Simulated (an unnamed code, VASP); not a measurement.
# KZnBrF2 in two plane-wave programs, part 2 of 2

Wanted: the spread between two codes on one cell, functional and k mesh. The cell is invented: As first built, before any earlier steps moved the atoms or strained the cell (in the runner's words): Br for half of the F in the KZnF3 structure of space group Pm-3m. It may not be a known or stable phase. The two relaxations start from unlike cells of this crystal (the structure described is the unnamed code's start), so only their ends are compared.

VASP 6.6.1 and the unnamed code.

So far: The starting structure; the unnamed code: relaxation of cell and atoms, PBEsol; VASP: relaxation of cell and atoms, PBEsol.

### 3. VASP: relaxation of cell and atoms, PBEsol (continued)

Level of this step: PBEsol; plane waves and PAW (K_sv, Zn, F, Br); invented cell (VASP).

Numbers of over 12 decimals in the logs are rounded to 6 here.

Parts of OUTCAR (step 3):

```text
ion  position               nearest neighbor table
   1  0.000  0.000  0.000-   5 2.99   5 2.99   5 2.99   5 2.99
   2  0.500  0.500  0.500-   3 2.12   4 2.12   3 2.12   4 2.12   5 2.50   5 2.50
   3  0.000  0.500  0.500-   2 2.12   2 2.12
   4  0.500  0.500  0.000-   2 2.12   2 2.12
   5  0.500  0.000  0.500-   2 2.50   2 2.50   1 2.99   1 2.99   1 2.99   1 2.99

  LATTYP: Found a simple tetragonal cell.
 ALAT       =     4.2309544695
 C/A-ratio  =     1.1827810475

 Subroutine GETGRP returns: Found 16 space group operations
 (whereof 16 operations were pure point group operations)

The static configuration has the point symmetry D_4h.

 Found     40 irreducible k-points:

   k-points           NKPTS =     40   k-points in BZ     NKDIM =     40   number of bands    NBANDS=     27

   dimension x,y,z NGX =    36 NGY =   40 NGZ =   36
   dimension x,y,z NGXF=    72 NGYF=   80 NGZF=   72

   ENCUT  =  600.0 eV  44.10 Ry    6.64 a.u.   8.45  9.99  8.45*2*pi/ulx,y,z

   NELECT =      42.0000    total number of electrons

 k-points in reciprocal lattice and weights: Automatic mesh
   0.00000000  0.00000000  0.00000000       0.005
   0.16666667  0.00000000  0.00000000       0.019
   0.33333333  0.00000000  0.00000000       0.019
   0.50000000  0.00000000  0.00000000       0.009
   0.00000000  0.16666667  0.00000000       0.009
   0.16666667  0.16666667  0.00000000       0.037
   0.33333333  0.16666667  0.00000000       0.037
   0.50000000  0.16666667  0.00000000       0.019
   0.00000000  0.33333333  0.00000000       0.009
[...]
0.50000000  0.33333333  0.50000000       0.009
   0.50000000  0.50000000  0.50000000       0.005

 average (electrostatic) potential at core
       1 -35.1109       2 -37.2514       3 -77.5044       4 -77.5044       5 -64.6450

 E-fermi :   0.5431

 k-point     1 :       0.0000    0.0000    0.0000
  band No.  band energies     occupation
    ...
     17      -2.1025      2.00000
     18      -2.1025      2.00000
     19      -1.4668      2.00000
     20      -1.2358      2.00000
     21      -1.2358      2.00000
     22       1.7342      0.00000
     23       5.5109      0.00000
     24       5.9659      0.00000
     25       8.0932      0.00000
     26       8.4053      0.00000
    ...

 k-point     2 :       0.1667    0.0000    0.0000
  band No.  band energies     occupation
    ...
     17      -2.2223      2.00000
     18      -2.1037      2.00000
     19      -1.6076      2.00000
     20      -1.5314      2.00000
     21      -1.3449      2.00000
     22       2.2503      0.00000
     23       5.9748      0.00000
     24       6.5559      0.00000
     25       8.4786      0.00000
     26       8.5441      0.00000
    ...

 k-point     3 :       0.3333    0.0000    0.0000
  band No.  band energies     occupation
    ...
     17      -2.2986      2.00000
     18      -2.1133      2.00000
     19      -2.1063      2.00000
     20      -1.6709      2.00000
     21      -1.5468      2.00000
     22       3.3563      0.00000
     23       7.0602      0.00000
     24       7.4054      0.00000
     25       8.8355      0.00000
     26       8.9067      0.00000
    ...

  Total       -0.0219929      0.0016149     -0.0219929      0.0000000      0.0000000      0.0000000
  in kB       -0.3920072      0.0287850     -0.3920072      0.0000000      0.0000000      0.0000000
  external PRESSURE =      -0.2517431 kB  Pullay stress =       0.0000000 kB

  energy-cutoff  :      600.00
  volume of cell :       89.89
      direct lattice vectors                 reciprocal lattice vectors
     4.228949054 -0.000000000  0.000000000     0.236465369 -0.000000000  0.000000000
     0.000000000  5.026131248  0.000000000     0.000000000  0.198960184  0.000000000
     0.000000000  0.000000000  4.228949054     0.000000000  0.000000000  0.236465369

 POSITION                                       TOTAL-FORCE (eV/Angst)
 -----------------------------------------------------------------------------------
      0.00000      0.00000      0.00000        -0.000000      0.000000      0.000000
      2.11447      2.51307      2.11447        -0.000000      0.000000      0.000000
      0.00000      2.51307      2.11447         0.000000      0.000000      0.000000
      2.11447      2.51307      0.00000         0.000000      0.000000      0.000000
      2.11447     -0.00000      2.11447        -0.000000      0.000000      0.000000
 -----------------------------------------------------------------------------------
    total drift:                                0.001377      0.002540      0.001377

  FREE ENERGIE OF THE ION-ELECTRON SYSTEM (eV)
  ---------------------------------------------------
  free  energy   TOTEN  =       -18.2125882313 eV

  energy  without entropy=      -18.2125882313  energy(sigma->0) =      -18.21258823

 reached required accuracy - stopping structural energy minimisation

 total charge
# of ion       s       p       d       tot
------------------------------------------
    1        1.959   5.579   0.036   7.574
    2        0.362   0.323   9.877  10.563
    3        1.728   4.313   0.000   6.040
    4        1.728   4.313   0.000   6.040
    5        1.597   3.331   0.015   4.943
--------------------------------------------------
tot          7.374  17.859   9.928  35.160

[... 3 further parts left out ...]
```

CONTCAR:

```
KZnBrF2
   1.00000000000000
     4.2289490543630910   -0.0000000000000000    0.0000000000000000
     0.0000000000000000    5.0261312475918904    0.0000000000000000
     0.0000000000000000    0.0000000000000000    4.2289490543630910
  K               Zn              F               Br
     1     1     2     1
Direct
     0.0000000000000000    0.0000000000000000    0.0000000000000000
     0.4999998835999975    0.4999998835999975    0.4999998835999975
     0.0000000000000000    0.4999998835999975    0.4999998835999975
     0.4999998835999975    0.4999998835999975    0.0000000000000000
     0.4999998835999975    0.0000000000000000    0.4999998835999975
```

The run keeps the 16 symmetry operations of its start, so it cannot find a distortion of lower symmetry.

### 4. Side by side

Known differences besides the potentials themselves: the cutoff is 420 eV in the unnamed code and 600 eV in VASP; the unnamed code makes its cores anew for this functional, VASP keeps those of its PBE data sets; the unnamed code adds a Pulay correction to the stress that steers its cell, VASP none. Total energies have different zeros and are not compared.

The two programs side by side:

| quantity | unnamed code | VASP | difference |
| --- | --- | --- | --- |
| volume (Å³) | 89.67 | 89.89 | -0.24 % |
| edge a after relaxation, in the typed setting (Å) | 4.221 | 4.229 | -0.18 % |
| edge b after relaxation, in the typed setting (Å) | 5.032 | 5.026 | +0.13 % |

### 5. Summary of results

```
difference in volume (relaxation of cell and atoms, PBEsol) : -0.24 %
```

In words: The difference in volume is -0.24 % (relaxation of cell and atoms, PBEsol), within the 1.2 % picked in this series as the mark of a large difference, as far as the stopping tolerances let one tell. How closely two codes agree says nothing of how well the functional describes the real material.

Wall times of the underlying runs (cell relaxation, PBEsol, KZnBrF2, 5 atoms, k-mesh 6×6×6), on shared hosts:

| program | cutoff | hardware | wall time |
| --- | --- | --- | --- |
| VASP | 600 eV | 2 MPI ranks of AMD EPYC 9R45 (Zen 5) | not given |
| unnamed code | 420 eV | 2 threads of Arm Neoverse V2 | 27 s |

[Lines on the potential files, build, host, timing and source positions are cut from VASP's logs without a mark.]

[Logs are printed without paths, hosts, clocks, repeated set-up lines and the standing remarks that a program may print on its own settings, such as how far it seeks lower states.]

[Hosts, paths, dates, database ids (printed as entryN), source tags and the programs' standing remarks are cut or masked in the printed files.]

[VASP runs that did not converge can be left out without a line of their own.]
